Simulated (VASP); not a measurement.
Output of a VASP run:

File OUTCAR:
```
 ion  position               nearest neighbor table
   1  0.000  0.000  0.000-   2 2.84   4 2.84   2 2.84   4 2.84
   2  0.250  0.000  0.500-   1 2.84   3 2.84   1 2.84   3 2.84
   3  0.500  0.500  0.500-   2 2.84   4 2.84   4 2.84   2 2.84
   4  0.750  0.500  0.000-   1 2.84   3 2.84   3 2.84   1 2.84
  LATTYP: Found a simple tetragonal cell.
 ALAT       =     4.7168590927
 C/A-ratio  =     1.3356105873
 Subroutine PRICEL returns following result:
  LATTYP: Found a body centered tetragonal cell.
 ALAT       =     4.7168590927
 C/A-ratio  =     1.3356105873
 Subroutine GETGRP returns: Found 16 space group operations
The static configuration has the point symmetry D_2d.
 The point group associated with its full space group is D_4h.
The dynamic configuration has the point symmetry D_2d.
 Subroutine INISYM returns: Found 16 space group operations
 Subroutine IBZKPT returns following result:
 Found     12 irreducible k-points:

 Following reciprocal coordinates:
            Coordinates               Weight
  0.000000  0.000000  0.000000      1.000000
  0.333333  0.000000  0.000000      2.000000
  0.000000  0.250000  0.000000      4.000000
  0.333333  0.250000  0.000000      8.000000
  0.000000  0.500000  0.000000      2.000000
  0.333333  0.500000  0.000000      4.000000
  0.000000  0.250000  0.250000      4.000000
  0.333333  0.250000  0.250000      8.000000
  0.000000  0.500000  0.250000      4.000000
  0.333333  0.500000  0.250000      8.000000
  0.000000  0.500000  0.500000      1.000000
  0.333333  0.500000  0.500000      2.000000
   k-points           NKPTS =     12   k-points in BZ     NKDIM =     12   number of bands    NBANDS=     33
   number of dos      NEDOS =    301   number of ions     NIONS =      4
   total plane-waves  NPLWV =  43008
   dimension x,y,z NGX =    42 NGY =   32 NGZ =   32
   dimension x,y,z NGXF=    84 NGYF=   64 NGZF=   64
   ions per type =               4
   PREC   = accura    normal or accurate (medium, high low for compatibility)
   ISTART =      0    job   : 0-new  1-cont  2-samecut
   ICHARG =      2    charge: 1-file 2-atom 10-const
   ISPIN  =      1    spin polarized calculation?
   LNONCOLLINEAR =      F non collinear calculations
   LSORBIT =      F    spin-orbit coupling
   INIWAV =      1    electr: 0-lowe 1-rand  2-diag
   ENCUT  =  400.0 eV  29.40 Ry    5.42 a.u.  10.27  7.69  7.69*2*pi/ulx,y,z
   NELM   =    100;   NELMIN=  2; NELMDL= -5     # of ELM steps
   EDIFF  = 0.1E-05   stopping-criterion for ELM
   LREAL  =      F    real-space projection
   NLSPLINE    = F    spline interpolate recip. space projectors
   LMAXMIX     =    4 max onsite mixed and CHGCAR
   VOSKOWN=      0    Vosko Wilk Nusair interpolation
   EDIFFG = -.2E-01   stopping-criterion for IOM
   NSW    =     60    number of steps for IOM
   NBLOCK =      1;   KBLOCK =     60    inner block; outer block
   IBRION =      2    ionic relax: 0-MD 1-quasi-New 2-CG
   NFREE  =      1    steps in history (QN), initial steepest desc. (CG)
   ISIF   =      3    stress and relaxation
   ISYM   =      2    0-nonsym 1-usesym 2-fastsym
   TEIN   =    0.0    initial temperature
   TEBEG  =    0.0;   TEEND  =   0.0 temperature during run
   SMASS  =  -3.00    Nose mass-parameter (am)
   PSTRESS=    0.0 pullay stress
   NELECT =      56.0000    total number of electrons
   EFERMI =   0.00;   METHOD = LEGACY
   ISMEAR =     0;   SIGMA  =   0.05  broadening in eV -4-tet -1-fermi 0-gaus
   IALGO  =     38    algorithm
   LDIAG  =      T    sub-space diagonalisation (order eigenvalues)
   IMIX   =      4    mixing-type and parameters
     AMIX     =   0.40;   BMIX     =  1.00
     AMIX_MAG =   1.60;   BMIX_MAG =  1.00
     AMIN     =   0.10
   GGA     = PS    functional components
   VOSKOWN =     0    Vosko Wilk Nusair interpolation
   LHFCALC =     F    Hartree Fock is set to
   LHFONE  =     F    Hartree Fock one center treatment
   AEXX    =    0.0000 exact exchange contribution
   IVDW    =     0    specifies the selected vdW correction
...
```

### OSZICAR
```
       N       E                     dE             d eps       ncg     rms          rms(c)
DAV:   1     0.500949966115E+03    0.50095E+03   -0.25325E+04   808   0.210E+03
DAV:   2     0.473704407255E+02   -0.45358E+03   -0.44989E+03   800   0.530E+02
DAV:   3    -0.146025491165E+02   -0.61973E+02   -0.61516E+02   919   0.192E+02
DAV:   4    -0.169468875794E+02   -0.23443E+01   -0.23417E+01   873   0.438E+01
DAV:   5    -0.170269342258E+02   -0.80047E-01   -0.80043E-01  1213   0.751E+00    0.444E+00
DAV:   6    -0.168894544980E+02    0.13748E+00   -0.85928E-02  1026   0.335E+00    0.256E+00
DAV:   7    -0.168210106229E+02    0.68444E-01   -0.13128E-01   838   0.324E+00    0.240E-01
DAV:   8    -0.168233881830E+02   -0.23776E-02   -0.17858E-02   880   0.148E+00    0.915E-02
DAV:   9    -0.168239494120E+02   -0.56123E-03   -0.92220E-04  1135   0.208E-01    0.352E-02
DAV:  10    -0.168239688242E+02   -0.19412E-04   -0.59776E-05  1001   0.433E-02    0.719E-03
DAV:  11    -0.168239725142E+02   -0.36900E-05   -0.55232E-06   718   0.162E-02    0.237E-03
DAV:  12    -0.168239730944E+02   -0.58019E-06   -0.12435E-06   619   0.708E-03
   1 F= -.16823973E+02 E0= -.16823973E+02  d E =-.168240E+02
       N       E                     dE             d eps       ncg     rms          rms(c)
DAV:   1    -0.168249948082E+02   -0.10223E-02   -0.29532E-02   911   0.135E+00    0.175E-01
DAV:   2    -0.168244746203E+02    0.52019E-03   -0.18930E-03   911   0.711E-01    0.104E-01
DAV:   3    -0.168241478952E+02    0.32673E-03   -0.48419E-04  1088   0.383E-01    0.134E-02
DAV:   4    -0.168241589989E+02   -0.11104E-04   -0.21249E-04   888   0.153E-01    0.678E-03
DAV:   5    -0.168241575861E+02    0.14129E-05   -0.59410E-06   889   0.254E-02    0.348E-03
DAV:   6    -0.168241579475E+02   -0.36145E-06   -0.92848E-07   438   0.145E-02
   2 F= -.16824158E+02 E0= -.16824158E+02  d E =-.184853E-03
```

### OUTCAR
```
------------------------ aborting loop because EDIFF is reached ----------------------------------------
  FORCE on cell =-STRESS in cart. coord.  units (eV):
  Direction    XX          YY          ZZ          XY          YZ          ZX
  --------------------------------------------------------------------------------------
  Total        0.0485599     -0.0630926     -0.0630926      0.0000000      0.0000000      0.0000000
  in kB        0.5547683     -0.7207969     -0.7207969      0.0000000      0.0000000      0.0000000
  external PRESSURE =      -0.2956085 kB  Pullay stress =       0.0000000 kB
  volume of cell :      140.24
      direct lattice vectors                 reciprocal lattice vectors
     6.309111643  0.000000000 -0.000000000     0.158500920  0.000000000 -0.000000000
     0.000000000  4.714700246  0.000000000     0.000000000  0.212102562  0.000000000
     0.000000000  0.000000000  4.714700246     0.000000000  0.000000000  0.212102562
 POSITION                                       TOTAL-FORCE (eV/Angst)
 -----------------------------------------------------------------------------------
      0.00000      0.00000      0.00000         0.000000      0.000000     -0.000000
      1.57728      4.71470      2.35735        -0.000000     -0.000000     -0.000000
      3.15456      2.35735      2.35735        -0.000000      0.000000      0.000000
      4.73183      2.35735      4.71470        -0.000000     -0.000000      0.000000
 -----------------------------------------------------------------------------------
    total drift:                                0.000000      0.000000     -0.000000
  FREE ENERGIE OF THE ION-ELECTRON SYSTEM (eV)
  ---------------------------------------------------
  free  energy   TOTEN  =       -16.8241579475 eV

  energy  without entropy=      -16.8241579216  energy(sigma->0) =      -16.82415793

 reached required accuracy - stopping structural energy minimisation
```
(Selected blocks of OUTCAR.)

POSCAR:
```
Sn
1
    6.2998869432     0.0000000000     0.0000000000
    0.0000000000     4.7168590927     0.0000000000
    0.0000000000     0.0000000000     4.7168590927
Sn
4
Direct
  0.0000000000   0.0000000000   0.0000000000
  0.2500000000   0.0000000000   0.5000000000
  0.5000000000   0.5000000000   0.5000000000
  0.7500000000   0.5000000000   0.0000000000
```

Task: Reconstruct the remaining input files.

Result: One answer among several that fit: the input of the run itself, PBEsol GGA, plane waves, VASP's PBE PAW potentials (set 64).

**INCAR**
```
ALGO  =  Normal
EDIFF  =  1E-6
EDIFFG  =  -0.02
ENCUT  =  400
GGA  =  PS
IBRION  =  2
ISIF  =  3
ISMEAR  =  0
LASPH  =  .True.
LCHARG  =  .False.
LMAXMIX  =  4
LREAL  =  .False.
LWAVE  =  .False.
NELM  =  100
NSW  =  60
PREC  =  Accurate
SIGMA  =  0.05
SYSTEM  =  Sn
```

### KPOINTS
```
Automatic mesh
0
G
3 4 4
0 0 0
```

POTCAR, in this order: Sn_d (PBE.64 set). Program: vasp_std.

The compound is Sn in the diamond structure, grey tin, stable below 13 °C. Grey tin is cubic, but the cell relaxed here is tetragonally distorted (I4_1/amd, c/a = 1.336 at the start, against √2 for the cubic structure) and stays so. The distortion is most likely an artefact of the coarse 3×4×4 k-mesh, which lacks cubic symmetry, so these cell lengths are not those of grey tin. Symmetry was kept, so distortions that lower it aren't found. The start is the result of an earlier pass.
